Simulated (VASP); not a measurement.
A cell of Li$_{2}$S (antifluorite) near equilibrium:

```xyz
3
Lattice="0.0000 2.8548 2.8548 2.8548 0.0000 2.8548 2.8548 2.8548 0.0000" Properties=species:S:1:pos:R:3 pbc="T T T"
Li     1.4274     1.4274     1.4274
Li     4.2823     4.2823     4.2823
S      2.8548     0.0000     2.8548
```

All values below come from PBE GGA, VASP's PBE PAW potentials (set 64) (plane waves; VASP 6.6.1).

```tsv
run	ΔE (meV/atom)	σxx	σyy	σzz	largest shear component, with its sign (GPa)	largest force (eV/Å)	gap (eV)
as it is	0.0	-0.21	-0.21	-0.21	0.00	0.000	3.39
after one change	0.1	-0.62	-0.30	-0.30	0.00	0.000	3.38
```
Stress is in GPa, positive when the cell is compressed; gaps are those on the k-mesh, and 0.00 means metallic.

Name the change that produced these shifts.
(A) uniaxial strain of +0.5 % along x
(B) biaxial strain of -3.0 % in the xz plane
(C) uniaxial strain of +2.0 % along y
(D) uniaxial strain of +3.0 % along y

A, uniaxial strain of +0.5 % along x

The compound is Li2S in the antifluorite structure.
